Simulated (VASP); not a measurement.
# Au2Br2F11 (a cell with a defect) in VASP: a series of runs, part 2 of 3

VASP 6.6.1. The steps go on from the part before.

### 3 Single point, PBE

INCAR reads:

```
SYSTEM = Au2Br2F11
PREC     = Accurate       ! precision mode
ENCUT    = 520            ! plane-wave cutoff, eV
EDIFF    = 1E-7           ! SCF threshold, eV
ISMEAR   = -1             ! smearing method
SIGMA    = 0.05           ! smearing width, eV
LREAL    = Auto         
LASPH    = .True.         ! aspherical terms in the spheres
NELM     = 100            ! most SCF steps
ALGO     = Fast           ! electronic algorithm
ISIF     = 2              ! what is computed and relaxed
LWAVE    = .False.        ! write WAVECAR
LCHARG   = .False.        ! write CHGCAR
GGA      = PE             ! functional
NBANDS   = 70             ! bands
```

KPOINTS reads:

```
regular mesh
0
Gamma
  3 3 2
  0 0 0
```

POSCAR reads:

```
Au2Br2F11
1.0
    5.3514350000      0.0051860000     -0.1005870000
    0.0055830000      5.8911860000     -0.0523600000
   -1.8658350000     -0.0786470000      8.5267840000
F Br Au
11 2 2
Direct
    0.3043081183      0.0596063424      0.2771268076
    0.8296976643      0.8936337732      0.4287459918
    0.1657170716      0.4283098166      0.5469274565
    0.6988200697      0.4939700662      0.3469251112
    0.2975316089      1.0085943152      0.6075210549
    0.2954023789     -0.0366434120      0.9681081390
    0.6874220099      0.5051802806      0.0370893595
    0.1815786874      0.4412020147      0.8952382039
    0.8566318587      0.9937857222      0.1449136801
    0.1996199821      0.5135965898      0.2213468868
    0.7539459796      0.0420868927      0.7778259463
    0.4476818948      0.2594644312      0.6722685290
    0.5573520389      0.7393220119      0.3132848528
    0.2671364951      0.2525974364      0.0995060342
    0.7355636006      0.7468872607      0.9052272408
```

Potentials or basis: VASP PAW PBE potentials, release 64 (F, Br, Au).

The run is started by

```bash
cat potpaw_PBE.64/F/POTCAR potpaw_PBE.64/Br/POTCAR potpaw_PBE.64/Au/POTCAR > POTCAR
mpirun -np 1 vasp_std > vasp.out
```

OUTCAR:

```text
SYSTEM = Au2Br2F11
   PREC = Accurate
   ENCUT = 520
   EDIFF = 1E-7
   ISMEAR = -1
   LREAL = Auto
   LASPH = .True.
   NELM = 100
   ISIF = 2
   GGA = PE

 ion  position               nearest neighbor table
   1  0.304  0.060  0.277-  14 1.91  13 2.30
   2  0.830  0.894  0.429-  13 1.80
   3  0.166  0.428  0.547-  12 1.93
   4  0.699  0.494  0.347-  13 1.63
   5  0.298  0.009  0.608-  12 1.71
   6  0.295  0.963  0.968-  14 2.06
   7  0.687  0.505  0.037-  15 1.90
   8  0.182  0.441  0.895-  14 2.08
   9  0.857  0.994  0.145-  15 2.49
  10  0.200  0.514  0.221-  14 1.93  13 2.31
  11  0.754  0.042  0.778-  15 2.10  12 2.12
  12  0.448  0.259  0.672-   5 1.71   3 1.93  11 2.12
  13  0.557  0.739  0.313-   4 1.63   2 1.80   1 2.30  10 2.31
  14  0.267  0.253  0.100-   1 1.91  10 1.93   6 2.06   8 2.08
  15  0.736  0.747  0.905-   7 1.90  11 2.10   9 2.49

  LATTYP: Found a triclinic cell.
 ALAT       =     8.7288928840
 B/A-ratio  =     0.6131800252
 C/A-ratio  =     0.6749333968
 COS(alpha) =     0.0020833791
 COS(beta)  =     0.0178938841
 COS(gamma) =     0.2320825984

  Lattice vectors:

 A1 = (  -1.8658350000,  -0.0786470000,   8.5267840000)
 A2 = (  -5.3514350000,  -0.0051860000,   0.1005870000)
 A3 = (  -0.0055830000,  -5.8911860000,   0.0523600000)

Analysis of symmetry for initial positions (statically):
=====================================================================
 Subroutine PRICEL returns:
 Original cell was already a primitive cell.

 Routine SETGRP: Setting up the symmetry group for a
 triclinic supercell.

 Subroutine GETGRP returns: Found  1 space group operations
 (whereof  1 operations were pure point group operations)
 out of a pool of  2 trial point group operations.

The static configuration has the point symmetry C_1 .

Analysis of symmetry for dynamics (positions and initial velocities):
[... 157 lines left out ...]
 maximum number of plane-waves:      7227
   NGX = 19   NGY = 21   NGZ = 33

 number of electron     113.0000002 magnetization

 Free energy of the ion-electron system (eV)
  ---------------------------------------------------
  ext. energy  EPLUGINS =         0.00000000
  ---------------------------------------------------
  free energy    TOTEN  =       -40.09186498 eV

  energy without entropy =      -40.02427636  energy(sigma->0) =      -40.05807067

 E-fermi :  -0.7947     XC(G=0):  -8.3448

 val. band max:       -0.7959565876   @ k =  -0.3333   0.3333   0.0000
 cond. band min:      -0.7913635934   @ k =  -0.3333   0.3333   0.5000
 fundamental gap:      0.0045929942
 Fermi energy:        -0.7946964648

 k-point     1 :       0.0000    0.0000    0.0000
  band No.  band energies     occupation
      1     -27.2042      2.00000
      2     -26.4873      2.00000
      3     -24.4591      2.00000
      4     -23.6608      2.00000
      5     -23.5873      2.00000
      6     -23.5586      2.00000
[... 699 lines left out ...]
     67       7.4388      0.00000
     68       8.0919      0.00000
 [bands above 68 left out]

------------------------ aborting loop because EDIFF is reached ----------------------------------------

  FORCE on cell =-STRESS in cart. coord.  units (eV):
  Direction    XX          YY          ZZ          XY          YZ          ZX
  --------------------------------------------------------------------------------------
  -------------------------------------------------------------------------------------
  Total       -0.0107163      4.3421215     -1.2339609      0.3022954     -1.0490090     -0.6584870
  in kB       -0.0641390     25.9883976     -7.3854834      1.8092939     -6.2785124     -3.9411659
  external PRESSURE =       6.1795918 kB  Pullay stress =       0.0000000 kB

 VOLUME and BASIS-vectors are now :
 -----------------------------------------------------------------------------
  energy-cutoff  :      520.00
  volume of cell :      267.69
      direct lattice vectors                 reciprocal lattice vectors
     5.351435000  0.005186000 -0.100587000     0.187637371  0.000187119  0.041060626
     0.005583000  5.891186000 -0.052360000    -0.000135638  0.169758888  0.001536095
    -1.865835000 -0.078647000  8.526784000     0.002212649  0.001044637  0.117771319

 POSITION                                       TOTAL-FORCE (eV/Angst)
 -----------------------------------------------------------------------------------
      1.11175      0.33093      2.32927         0.790038     -0.603403      1.478811
      3.64509      5.23515      3.52558        -0.261915     -0.198430     -0.065577
     -0.13126      2.48110      4.62444         1.210271     -0.868424      1.157694
      3.09514      2.88641      2.86200         2.224322     -4.267190      1.066985
      0.45874      0.00439      5.14982        -0.765681     -1.372831     -0.653581
     -0.22013      5.60071      8.17469        -0.118851      1.373548      0.735002
      3.61231      2.97676      0.22066         0.058884     -1.036591      0.371592
     -0.69620      2.52974      7.59214        -0.207154     -0.667330      1.466110
      4.31937      5.84762      1.09745        -0.455063     -0.578759     -1.272584
      0.65812      3.00932      1.84041         0.411099      1.025108      0.534794
      2.58363      0.19068      6.55431        -0.180214      0.103097     -0.198062
      1.14285      1.47800      5.67367         0.115018      1.592942     -0.027792
      2.40222      4.33373      2.57654        -2.518179      4.491293     -0.643594
      1.24531      1.48166      0.80837        -0.311446     -1.043981     -4.336802
      2.25149      4.33267      7.60558         0.008870      2.050952      0.387005
 -----------------------------------------------------------------------------------
    total drift:                                0.005703     -0.009712     -0.002552

  FREE ENERGIE OF THE ION-ELECTRON SYSTEM (eV)
  ---------------------------------------------------
  free  energy   TOTEN  =       -40.0918649843 eV

  energy  without entropy=      -40.0242763618  energy(sigma->0) =      -40.05807067
```

OSZICAR:

```text
N       E                     dE             d eps       ncg     rms          rms(c)
DAV:   1     0.895828678557E+03    0.89583E+03   -0.60963E+04  1400   0.150E+03
[... 12 lines left out ...]
RMM:  14    -0.400918621978E+02    0.75352E-04   -0.11792E-03  1614   0.100E-01    0.597E-02
RMM:  15    -0.400918518178E+02    0.10380E-04   -0.46368E-04  1577   0.675E-02    0.321E-02
RMM:  16    -0.400918630154E+02   -0.11198E-04   -0.98027E-05  1631   0.279E-02    0.163E-02
RMM:  17    -0.400918656983E+02   -0.26829E-05   -0.18822E-05  1552   0.145E-02    0.100E-02
RMM:  18    -0.400918651713E+02    0.52692E-06   -0.48867E-06  1564   0.666E-03    0.513E-03
RMM:  19    -0.400918649476E+02    0.22374E-06   -0.14169E-06  1421   0.348E-03    0.137E-03
RMM:  20    -0.400918649843E+02   -0.36736E-07   -0.34744E-07  1104   0.159E-03
   1 F= -.40091865E+02 E0= -.40058071E+02  d E =-.675886E-01
```

It took 3.8 min on 1 thread of Intel Xeon 6975P-C (Granite Rapids), shared host; peak memory 0.39 GiB.

What came out:

| Item | Value |
| --- | --- |
| Free energy | -40.0919 eV |
| Pressure | 0.6 GPa |
| Largest force | 5.189 eV/Å |
| Band gap on the k mesh | none (metal or under the smearing width) |

Forces on the atoms (eV/Å):
```
F    0.790 -0.603  1.479
F   -0.262 -0.198 -0.066
F    1.210 -0.868  1.158
F    2.224 -4.267  1.067
F   -0.766 -1.373 -0.654
F   -0.119  1.374  0.735
F    0.059 -1.037  0.372
F   -0.207 -0.667  1.466
F   -0.455 -0.579 -1.273
F    0.411  1.025  0.535
F   -0.180  0.103 -0.198
Br   0.115  1.593 -0.028
Br  -2.518  4.491 -0.644
Au  -0.311 -1.044 -4.337
Au   0.009  2.051  0.387
```

Stress tensor (GPa, compression positive):
```
-0.01  0.18 -0.39
 0.18  2.60 -0.63
-0.39 -0.63 -0.74
```

Levels at points of the mesh, in eV from the Fermi level:
| k point | band 54 | band 55 | band 56 | band 57 | band 58 | band 59 |
| --- | --- | --- | --- | --- | --- | --- |
| (0.00, 0.00, 0.00) | -0.67 | -0.43 | -0.31 | -0.03 | 1.21 | 1.27 |
| (0.00, 0.00, 0.50) | -0.67 | -0.43 | -0.31 | -0.02 | 1.14 | 1.22 |

Caveat: the k mesh is coarse (spacing up to 0.40 Å⁻¹), so the values aren't converged; an odd number of electrons without spin polarisation forces a metal; a magnetic or distorted state may lie lower.

(Continued in part 3 of 3.)
